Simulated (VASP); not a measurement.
Write the native input for VASP 6.6.1 that does the following.

- Task: work function
- Functional: PBEsol
- Potentials or basis: VASP PAW PBE potentials, release 64 (Si, Br)
- Cutoff: 520 eV
- k mesh: 8 × 8 × 1
- Occupations: gaussian, width 0.03 eV
- Spin: no spin polarisation
- Dipole correction: yes
- Further INCAR settings: ALGO = Normal; EDIFF = 1e-07

The structure of Si5Br lies in POSCAR:

```
Si5Br                                   
1.0
    3.8436203400      0.0000000000      0.0000000000
   -1.9218101200      3.3286729000      0.0000000000
    0.0000000000      0.0000000000     31.8377489500
  Si              Br            
    10     2
Direct
     0.0000000000000000    0.0000000000000000    0.2910772630930644
     0.6666669999999968    0.3333330000000032    0.3151337742779177
     0.6666669999999968    0.3333330000000032    0.3891327467618956
     0.3333330000000032    0.6666669999999968    0.4137767556214007
     0.3333330000000032    0.6666669999999968    0.4876956002023507
     1.0000000000000000    1.0000000000000000    0.5123075397976533
     0.0000000000000000    0.0000000000000000    0.5862232443785993
     0.6666669999999968    0.3333330000000032    0.6108672532381043
     0.6666669999999968    0.3333330000000032    0.6848662257220824
     0.3333330000000032    0.6666669999999968    0.7089227369069357
     0.3333330000000032    0.6666669999999968    0.7789138908040052
     1.0000000000000000    0.0000000000000000    0.2210861091959947
```

The cell was built by a generator and needn't be a form met in nature.

These files were run (other wordings do the same):

INCAR

```
SYSTEM = Si5Br
  PREC = Accurate
  ENCUT = 520
  EDIFF = 1E-7
  ISMEAR = 0
  SIGMA = 0.03
  LREAL = .False.
  LASPH = .True.
  NELM = 80
  ALGO = Normal
  ISIF = 2
  LWAVE = .False.
  LCHARG = .True.
  LDIPOL = .True.
  IDIPOL = 3
  DIPOL = 0.5 0.5 0.500
  GGA = PS
  LVHAR = .True.
  LVACPOTAV = .True.
  KPAR = 4
```

KPOINTS

```
regular mesh
0
Gamma
  8 8 1
  0 0 0
```

Potentials or basis: VASP PAW PBE potentials, release 64 (Si, Br).

Command:

```console
$ cat potpaw_PBE.64/Si/POTCAR potpaw_PBE.64/Br/POTCAR > POTCAR
$ mpirun -np 4 vasp_std > vasp.out
```

It gave:

| Property | Result |
| --- | --- |
| Largest force | 0.010 eV/Å |
| Band gap on the k mesh | 0.65 eV, indirect (least direct gap 1.45 eV) |
| Ionisation potential of the upper face | 5.28 eV |

Caveat: the PAW data sets were made with another functional, which shifts forces and pressure a little.

It took 3.8 min on 4 MPI ranks on Intel(R) Xeon(R) Platinum 8259CL CPU @ 2.50GHz (Skylake/Cascade Lake), with other jobs on the host, peak memory 0.52 GiB a rank.
